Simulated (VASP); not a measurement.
Consider the following.

```
CELL_PARAMETERS angstrom
      0.06283     3.14151     3.14151
      3.20434     0.00000     3.20434
      3.14151     3.14151     0.06283
ATOMIC_POSITIONS crystal
  Ba 0.00000 0.00000 0.00000
  F  0.25000 0.25000 0.25000
  F  0.75000 0.75000 0.75000
```

All values below come from PBE GGA, VASP's PBE PAW potentials (set 64) (plane waves; VASP). Numerical set-up: 600 eV cut-off, 8×8×8 Γ-centred mesh, Gaussian smearing of 0.050 eV, potentials Ba_sv F.

Question: Which forces act on the atoms, in eV/Å?

Answer: 
```tsv
atom	Fx	Fy	Fz
Ba1	0.000	0.000	0.000
F2	0.000	-0.095	0.000
F3	0.000	0.095	0.000
```

Question: Give the stress tensor in GPa (positive for a compressed cell).

Answer: 
```
 0.05   0.00  -1.25
 0.00   0.04   0.00
-1.25   0.00   0.05
```
The pressure is its mean diagonal, 0.05 GPa.

The compound is BaF2 in the fluorite structure. This cell was strained or had an atom moved on purpose.
